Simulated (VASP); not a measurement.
# Ca2TeSe (P4/mmm) in VASP: settings compared

Ca2TeSe is run at these levels: PBE, LDA; tasks: single point.

All numbers are computed with VASP 6.6.1; they aren't measurements. Logs are shortened: lines on timing, memory, paths and dates and some standing lists are left out, and cuts for length are marked.

**1. The cell of the first run**

It takes space group P4/mmm (No. 123, tetragonal). Conventional cell: a = 4.367 Å, b = 4.367 Å, c = 6.175 Å, α = 90.00°, β = 90.00°, γ = 90.00°. Se (site symmetry 4/mmm) has 6 Ca at 3.09 Å within 4.1 Å. Ca (site symmetry 4/mmm) has 2 Se at 3.09 Å and 4 Te at 3.09 Å within 4.1 Å. Ca (site symmetry 4/mmm) has 2 Te at 3.09 Å and 4 Se at 3.09 Å within 4.1 Å. Within 4.1 Å of Te (site symmetry 4/mmm) lie 6 Ca at 3.09 Å.

**2. Single point, PBE**

File INCAR:

```
PREC     = Accurate       # precision mode
ENCUT    = 500            # plane-wave cutoff, eV
EDIFF    = 1E-6           # SCF threshold, eV
ISMEAR   = 0              # smearing method
SIGMA    = 0.01           # smearing width, eV
LREAL    = F              # projectors in reciprocal space
LASPH    = T              # aspherical terms in the spheres
NELM     = 120            # most SCF steps
ALGO     = Normal         # electronic algorithm
ISIF     = 2              # what is computed and relaxed
LWAVE    = F              # write WAVECAR
LCHARG   = T              # write CHGCAR
GGA      = PE             # functional
LELF     = T              # ELF
LVHAR    = T            
NBANDS   = 24             # bands
GGA_COMPAT= F
```

File KPOINTS:

```
Automatic mesh
0
Gamma
  4 4 2
```

File POSCAR:

```
Ca2TeSe
1.0
    4.3667779991      0.0000000000      0.0000000000
    0.0000000000      4.3667779991      0.0000000000
    0.0000000000      0.0000000000      6.1748506499
Se Ca Te
1 2 1
Direct
    0.0000000000      0.0000000000      0.0000000000
    0.0000000000      0.0000000000      0.5000000000
    0.5000000000      0.5000000000      0.0000000000
    0.5000000000      0.5000000000      0.5000000000
```

Potentials or basis: VASP PAW PBE potentials, release 64 (Se, Ca_sv, Te).

Started as:

```sh
$ cat potpaw_PBE.64/Se/POTCAR potpaw_PBE.64/Ca_sv/POTCAR potpaw_PBE.64/Te/POTCAR > POTCAR
$ mpirun -np 1 vasp_std > vasp.out
```

OUTCAR:

```text
PREC = Accurate
   ENCUT = 500
   EDIFF = 1E-6
   ISMEAR = 0
   LREAL = F
   LASPH = T
   NELM = 120
   ISIF = 2
   GGA = PE

 ion  position               nearest neighbor table
   1  0.000  0.000  0.000-
   2  0.000  0.000  0.500-   4 3.09   4 3.09   4 3.09   4 3.09
   3  0.500  0.500  0.000-   4 3.09   4 3.09
   4  0.500  0.500  0.500-   3 3.09   3 3.09   2 3.09   2 3.09   2 3.09   2 3.09

  LATTYP: Found a simple tetragonal cell.
 ALAT       =     4.3667779991
 C/A-ratio  =     1.4140518825

  Lattice vectors:

 A1 = (   4.3667779991,   0.0000000000,   0.0000000000)
 A2 = (   0.0000000000,   4.3667779991,   0.0000000000)
 A3 = (   0.0000000000,   0.0000000000,   6.1748506499)

Analysis of symmetry for initial positions (statically):
=====================================================================
 Subroutine PRICEL returns:
 Original cell was already a primitive cell.

 Routine SETGRP: Setting up the symmetry group for a
 simple tetragonal supercell.

 Subroutine GETGRP returns: Found 16 space group operations
 (whereof 16 operations were pure point group operations)
 out of a pool of 16 trial point group operations.

The static configuration has the point symmetry D_4h.

Analysis of symmetry for dynamics (positions and initial velocities):
=====================================================================
 Subroutine PRICEL returns:
 Original cell was already a primitive cell.

 Routine SETGRP: Setting up the symmetry group for a
 simple tetragonal supercell.

 Subroutine GETGRP returns: Found 16 space group operations
 (whereof 16 operations were pure point group operations)
 out of a pool of 16 trial point group operations.

The dynamic configuration has the point symmetry D_4h.

 Subroutine INISYM returns: Found 16 space group operations
 (whereof 16 operations are pure point group operations),
 and found     1 'primitive' translations

----------------------------------------------------------------------------------------

                                     Primitive cell

  volume of cell :     117.7467

  direct lattice vectors                    reciprocal lattice vectors
     4.366777999  0.000000000  0.000000000     0.229001795  0.000000000  0.000000000
     0.000000000  4.366777999  0.000000000     0.000000000  0.229001795  0.000000000
     0.000000000  0.000000000  6.174850650     0.000000000  0.000000000  0.161947237

  length of vectors
     4.366777999  4.366777999  6.174850650     0.229001795  0.229001795  0.161947237

  position of ions in fractional coordinates (direct lattice)
     0.000000000  0.000000000  0.000000000
     0.000000000  0.000000000  0.500000000
     0.500000000  0.500000000  0.000000000
     0.500000000  0.500000000  0.500000000

  ion indices of the primitive-cell ions
   primitive index   ion index
                 1           1
                 2           2
                 3           3
                 4           4

----------------------------------------------------------------------------------------

 KPOINTS: Automatic mesh

Automatic generation of k-mesh.
 Grid dimensions read from file:
 generate k-points for:    4    4    2

 Generating k-lattice:

  Cartesian coordinates                     Fractional coordinates (reciprocal lattice)
     0.057250449  0.000000000  0.000000000     0.250000000  0.000000000  0.000000000
     0.000000000  0.057250449  0.000000000     0.000000000  0.250000000  0.000000000
     0.000000000  0.000000000  0.080973618     0.000000000  0.000000000  0.500000000

  Length of vectors
     0.057250449  0.057250449  0.080973618

  Shift w.r.t. Gamma in fractional coordinates (k-lattice)
     0.000000000  0.000000000  0.000000000

 Subroutine IBZKPT returns following result:
 ===========================================

 Found     12 irreducible k-points:

 Following reciprocal coordinates:
            Coordinates               Weight
  0.000000  0.000000  0.000000      1.000000
  0.250000  0.000000  0.000000      4.000000
  0.500000  0.000000  0.000000      2.000000
  0.250000  0.250000  0.000000      4.000000
  0.500000  0.250000  0.000000      4.000000
  0.500000  0.500000  0.000000      1.000000
  0.000000  0.000000  0.500000      1.000000
  0.250000  0.000000  0.500000      4.000000
  0.500000  0.000000  0.500000      2.000000
  0.250000  0.250000  0.500000      4.000000
  0.500000  0.250000  0.500000      4.000000
  0.500000  0.500000  0.500000      1.000000
   k-points           NKPTS =     12   k-points in BZ     NKDIM =     12   number of bands    NBANDS=     24
   number of dos      NEDOS =    301   number of ions     NIONS =      4
   total plane-waves  NPLWV =  49152
   dimension x,y,z NGX =    32 NGY =   32 NGZ =   48
   dimension x,y,z NGXF=    64 NGYF=   64 NGZF=   96
   ions per type =               1   2   1
   NGX,Y,Z   is equivalent  to a cutoff of  12.18, 12.18, 12.92 a.u.
   NGXF,Y,Z  is equivalent  to a cutoff of  24.37, 24.37, 25.85 a.u.
 SYSTEM =  unknown system
   PREC   = accura    normal or accurate (medium, high low for compatibility)
   ISTART =      0    job   : 0-new  1-cont  2-samecut
   ICHARG =      2    charge: 1-file 2-atom 10-const
   ISPIN  =      1    spin polarized calculation?
   LNONCOLLINEAR =      F non collinear calculations
   LSORBIT =      F    spin-orbit coupling
   LASPH  =      T    aspherical Exc in radial PAW
   ENCUT  =  500.0 eV  36.75 Ry    6.06 a.u.   7.96  7.96 11.26*2*pi/ulx,y,z
   NELM   =    120;   NELMIN=  2; NELMDL= -5     # of ELM steps
   EDIFF  = 0.1E-05   stopping-criterion for ELM
   LREAL  =      F    real-space projection
   EDIFFG = 0.1E-04   stopping-criterion for IOM
   NSW    =      0    number of steps for IOM
   IBRION =     -1    ionic relax: 0-MD 1-quasi-New 2-CG
   NFREE  =      0    steps in history (QN), initial steepest desc. (CG)
   ISIF   =      2    stress and relaxation
   ISYM   =      2    0-nonsym 1-usesym 2-fastsym
   POTIM  = 0.5000    time-step for ionic-motion
   TEBEG  =    0.0;   TEEND  =   0.0 temperature during run
   PSTRESS=    0.0 pullay stress
   NELECT =      32.0000    total number of electrons
   NUPDOWN=      -1.0000    fix difference up-down
   EMIN   =  10.00;   EMAX   =-10.00  energy-range for DOS
   EFERMI =   0.00;   METHOD = LEGACY
   ISMEAR =     0;   SIGMA  =   0.01  broadening in eV -4-tet -1-fermi 0-gaus
   EFERMI_NEDOS =   21; number of points for ismear=-14 and -15
   IALGO  =     38    algorithm
   IMIX   =      4    mixing-type and parameters
     AMIX     =   0.40;   BMIX     =  1.00
     AMIX_MAG =   1.60;   BMIX_MAG =  1.00
  volume/ion in A,a.u.               =      29.44       198.65
  Fermi-wavevector in a.u.,A,eV,Ry     =   1.060414  2.003891 15.299437  1.124477
  Thomas-Fermi vector in A             =   2.195794
   LORBIT       =      0    0 simple, 1 ext, 2 COOP (PROOUT), +10 PAW based schemes
   GGA     = PE    functional components
   LHFCALC =     F    Hartree Fock is set to
   AEXX    =    0.0000 exact exchange contribution
   IVDW    =     0    specifies the selected vdW correction
   LEPSILON=     F    determine dielectric tensor
   LRPA    =     F    only Hartree local field effects (RPA)
 non-spin polarized calculation
 Gauss-broadening in eV      SIGMA  =   0.01
  energy-cutoff  :      500.00
  volume of cell :      117.75
 maximum number of plane-waves:      3048
 NGX is ok and might be reduce to    32
   NGX = 15   NGY = 15   NGZ = 23

 number of electron      32.0000009 magnetization

 Free energy of the ion-electron system (eV)
  ---------------------------------------------------
  ext. energy  EPLUGINS =         0.00000000
  ---------------------------------------------------
  free energy    TOTEN  =       -17.63292269 eV

  energy without entropy =      -17.63292269  energy(sigma->0) =      -17.63292269

 E-fermi :   3.1620     XC(G=0):  -8.9073

 val. band max:        3.0770643202   @ k =   0.0000   0.0000   0.0000
 cond. band min:       4.7793610023   @ k =   0.0000   0.0000   0.0000
 fundamental gap:      1.7022966821
 Fermi energy:         3.1620444753

 k-point     1 :       0.0000    0.0000    0.0000
  band No.  band energies     occupation
      1     -37.2607      2.00000
      2     -37.1708      2.00000
      3     -18.3111      2.00000
      4     -18.2465      2.00000
      5     -18.2465      2.00000
      6     -18.1987      2.00000
[... 16 lines left out ...]
     23       6.7917      0.00000
     24       7.3663      0.00000

 k-point     2 :       0.2500    0.0000    0.0000
  band No.  band energies     occupation
      1     -37.2601      2.00000
      2     -37.1702      2.00000
      3     -18.3076      2.00000
      4     -18.2621      2.00000
      5     -18.2431      2.00000
      6     -18.2193      2.00000
[... 16 lines left out ...]
     23       8.0201      0.00000
     24       8.1210      0.00000

 k-point     3 :       0.5000    0.0000    0.0000
  band No.  band energies     occupation
      1     -37.2595      2.00000
      2     -37.1696      2.00000
      3     -18.3041      2.00000
      4     -18.2775      2.00000
      5     -18.2398      2.00000
      6     -18.2398      2.00000
[... 16 lines left out ...]
     23       7.7916      0.00000
     24       7.8606      0.00000
[... 190 lines left out ...]
 k-point    11 :       0.5000    0.2500    0.5000
  band No.  band energies     occupation
      1     -37.2590      2.00000
      2     -37.1689      2.00000
      3     -18.3116      2.00000
      4     -18.2760      2.00000
      5     -18.2534      2.00000
      6     -18.2272      2.00000
[... 16 lines left out ...]
     23       8.2993      0.00000
     24       8.5095      0.00000

 k-point    12 :       0.5000    0.5000    0.5000
  band No.  band energies     occupation
      1     -37.2585      2.00000
      2     -37.1682      2.00000
      3     -18.3040      2.00000
      4     -18.2672      2.00000
      5     -18.2672      2.00000
      6     -18.2280      2.00000
[... 16 lines left out ...]
     23       8.1049      0.00000
     24       8.2883      0.00000

------------------------ aborting loop because EDIFF is reached ----------------------------------------

  FORCE on cell =-STRESS in cart. coord.  units (eV):
  Direction    XX          YY          ZZ          XY          YZ          ZX
  --------------------------------------------------------------------------------------
  -------------------------------------------------------------------------------------
  Total        0.3876940      0.3876940      0.6702499      0.0000000      0.0000000      0.0000000
  in kB        5.2753469      5.2753469      9.1200805      0.0000000      0.0000000      0.0000000
  external PRESSURE =       6.5569247 kB  Pullay stress =       0.0000000 kB

 VOLUME and BASIS-vectors are now :
 -----------------------------------------------------------------------------
  energy-cutoff  :      500.00
  volume of cell :      117.75
      direct lattice vectors                 reciprocal lattice vectors
     4.366777999  0.000000000  0.000000000     0.229001795  0.000000000  0.000000000
     0.000000000  4.366777999  0.000000000     0.000000000  0.229001795  0.000000000
     0.000000000  0.000000000  6.174850650     0.000000000  0.000000000  0.161947237

 POSITION                                       TOTAL-FORCE (eV/Angst)
 -----------------------------------------------------------------------------------
      0.00000      0.00000      0.00000         0.000000      0.000000      0.000000
      0.00000      0.00000      3.08743         0.000000      0.000000      0.000000
      2.18339      2.18339      0.00000         0.000000      0.000000      0.000000
      2.18339      2.18339      3.08743         0.000000      0.000000      0.000000
 -----------------------------------------------------------------------------------
    total drift:                                0.000000     -0.000000     -0.000000

  FREE ENERGIE OF THE ION-ELECTRON SYSTEM (eV)
  ---------------------------------------------------
  free  energy   TOTEN  =       -17.6329226916 eV

  energy  without entropy=      -17.6329226916  energy(sigma->0) =      -17.63292269
```

Wall time 32 s (1 thread of Intel Xeon (Emerald Rapids), shared host); peak memory 0.23 GiB.

What came out:

```
Free energy            : -17.6329 eV
Pressure               : 0.7 GPa
Band gap on the k mesh : 1.70 eV
```

Caveat: the k points lie up to 0.51 Å⁻¹ apart; spin-orbit coupling is left out, which moves the levels of the heavy elements. A k mesh can miss the band edges.

**3. Single point, LDA**

File INCAR:

```
SYSTEM = Ca2TeSe
PREC     = Accurate       ! precision mode
ENCUT    = 500            ! plane-wave cutoff, eV
EDIFF    = 1E-6           ! SCF threshold, eV
ISMEAR   = 0              ! smearing method
SIGMA    = 0.01           ! smearing width, eV
LREAL    = .False.        ! projectors in reciprocal space
LASPH    = .True.         ! aspherical terms in the spheres
NELM     = 120            ! most SCF steps
ALGO     = Normal         ! electronic algorithm
ISIF     = 2              ! what is computed and relaxed
LWAVE    = .False.        ! write WAVECAR
LCHARG   = .False.        ! write CHGCAR
GGA      = CA             ! functional
NBANDS   = 24             ! bands
GGA_COMPAT= .False.
```

File KPOINTS:

```
regular mesh
0
Gamma
  4 4 2
  0 0 0
```

POSCAR is that of step 2.

Potentials or basis: VASP PAW LDA potentials, release 64 (Se, Ca_sv, Te).

Started as:

```sh
$ cat potpaw_LDA.64/Se/POTCAR potpaw_LDA.64/Ca_sv/POTCAR potpaw_LDA.64/Te/POTCAR > POTCAR
$ mpirun -np 1 vasp_std > vasp.out
```

OUTCAR:

```text
SYSTEM = Ca2TeSe
   PREC = Accurate
   ENCUT = 500
   EDIFF = 1E-6
   ISMEAR = 0
   LREAL = .False.
   LASPH = .True.
   NELM = 120
   ISIF = 2
   GGA = CA

 ion  position               nearest neighbor table
   1  0.000  0.000  0.000-
   2  0.000  0.000  0.500-   4 3.09   4 3.09   4 3.09   4 3.09
   3  0.500  0.500  0.000-   4 3.09   4 3.09
   4  0.500  0.500  0.500-   3 3.09   3 3.09   2 3.09   2 3.09   2 3.09   2 3.09

  LATTYP: Found a simple tetragonal cell.
 ALAT       =     4.3667779991
 C/A-ratio  =     1.4140518825

  Lattice vectors:

 A1 = (   4.3667779991,   0.0000000000,   0.0000000000)
 A2 = (   0.0000000000,   4.3667779991,   0.0000000000)
 A3 = (   0.0000000000,   0.0000000000,   6.1748506499)

Analysis of symmetry for initial positions (statically):
=====================================================================
 Subroutine PRICEL returns:
 Original cell was already a primitive cell.

[... 157 lines left out ...]
  free energy    TOTEN  =       -19.68446669 eV

  energy without entropy =      -19.68446669  energy(sigma->0) =      -19.68446669

 E-fermi :   3.1067     XC(G=0):  -9.2227

 val. band max:        2.9411845693   @ k =   0.0000   0.0000   0.0000
 cond. band min:       4.5129511062   @ k =   0.0000   0.0000   0.0000
 fundamental gap:      1.5717665369
 Fermi energy:         3.1067284934

 k-point     1 :       0.0000    0.0000    0.0000
  band No.  band energies     occupation
      1     -36.9203      2.00000
      2     -36.8347      2.00000
      3     -18.2709      2.00000
      4     -18.2029      2.00000
      5     -18.2029      2.00000
      6     -18.1599      2.00000
[... 313 lines left out ...]
     23       7.8378      0.00000
     24       8.0530      0.00000

------------------------ aborting loop because EDIFF is reached ----------------------------------------

  FORCE on cell =-STRESS in cart. coord.  units (eV):
  Direction    XX          YY          ZZ          XY          YZ          ZX
  --------------------------------------------------------------------------------------
  -------------------------------------------------------------------------------------
  Total       -2.2698921     -2.2698921     -1.9806638      0.0000000      0.0000000      0.0000000
  in kB      -30.8863872    -30.8863872    -26.9508622      0.0000000      0.0000000      0.0000000
  external PRESSURE =     -29.5745456 kB  Pullay stress =       0.0000000 kB

 VOLUME and BASIS-vectors are now :
 -----------------------------------------------------------------------------
  energy-cutoff  :      500.00
  volume of cell :      117.75
      direct lattice vectors                 reciprocal lattice vectors
     4.366777999  0.000000000  0.000000000     0.229001795  0.000000000  0.000000000
     0.000000000  4.366777999  0.000000000     0.000000000  0.229001795  0.000000000
     0.000000000  0.000000000  6.174850650     0.000000000  0.000000000  0.161947237

 POSITION                                       TOTAL-FORCE (eV/Angst)
 -----------------------------------------------------------------------------------
      0.00000      0.00000      0.00000         0.000000      0.000000      0.000000
      0.00000      0.00000      3.08743         0.000000      0.000000      0.000000
      2.18339      2.18339      0.00000         0.000000      0.000000      0.000000
      2.18339      2.18339      3.08743         0.000000      0.000000      0.000000
 -----------------------------------------------------------------------------------
    total drift:                                0.000000     -0.000000     -0.000000

  FREE ENERGIE OF THE ION-ELECTRON SYSTEM (eV)
  ---------------------------------------------------
  free  energy   TOTEN  =       -19.6844666949 eV

  energy  without entropy=      -19.6844666949  energy(sigma->0) =      -19.68446669
```

stdout:

```text
POSCAR found type information on POSCAR SeCaTe
 POSCAR found :  3 types and       4 ions
 scaLAPACK will be used
 LDA part: xc-table for (Slater(with rela. corr.)+CA(PZ))
 , standard interpolation
 POSCAR, INCAR and KPOINTS ok, starting setup
 FFT: planning ... GRIDC
 FFT: planning ... GRID_SOFT
 FFT: planning ... GRID
 WAVECAR not read
 entering main loop
```

It took 42 s on 1 thread of Intel Xeon 8481C, shared host; peak memory 0.2 GiB.

Results:

```yaml
Free_energy: -19.6845 eV
Pressure: -3.0 GPa
Band_gap_on_the_k_mesh: 1.57 eV
```

Stress tensor (GPa, compression positive):
```
-3.09  0.00  0.00
 0.00 -3.09  0.00
 0.00  0.00 -2.70
```

Levels at points of the mesh, in eV from the valence-band top:
| k point | band 12 | band 13 | band 14 | band 15 | band 16 | band 17 | band 18 | band 19 | band 20 | band 21 |
| --- | --- | --- | --- | --- | --- | --- | --- | --- | --- | --- |
| (0.00, 0.00, 0.00) | -1.03 | -1.03 | -0.03 | 0.00 | 0.00 | 1.57 | 2.77 | 3.11 | 3.11 | 3.15 |
| (0.50, 0.00, 0.00) | -2.52 | -1.62 | -1.58 | -1.17 | -1.12 | 3.96 | 4.11 | 4.17 | 4.23 | 4.27 |
| (0.50, 0.50, 0.00) | -2.64 | -1.07 | -1.03 | -1.03 | -0.98 | 1.60 | 1.60 | 3.62 | 4.01 | 4.37 |
| (0.00, 0.00, 0.50) | -2.00 | -0.77 | -0.77 | -0.58 | -0.58 | 2.01 | 2.45 | 3.60 | 3.81 | 4.08 |
| (0.50, 0.00, 0.50) | -3.29 | -1.22 | -1.22 | -1.19 | -1.18 | 3.57 | 4.19 | 4.60 | 4.66 | 4.67 |
| (0.50, 0.50, 0.50) | -2.19 | -2.00 | -2.00 | -1.81 | -1.71 | 3.66 | 3.66 | 3.93 | 3.93 | 4.07 |

Caveat: the k points lie up to 0.51 Å⁻¹ apart; spin-orbit coupling is left out, which moves the levels of the heavy elements. A k mesh can miss the band edges.
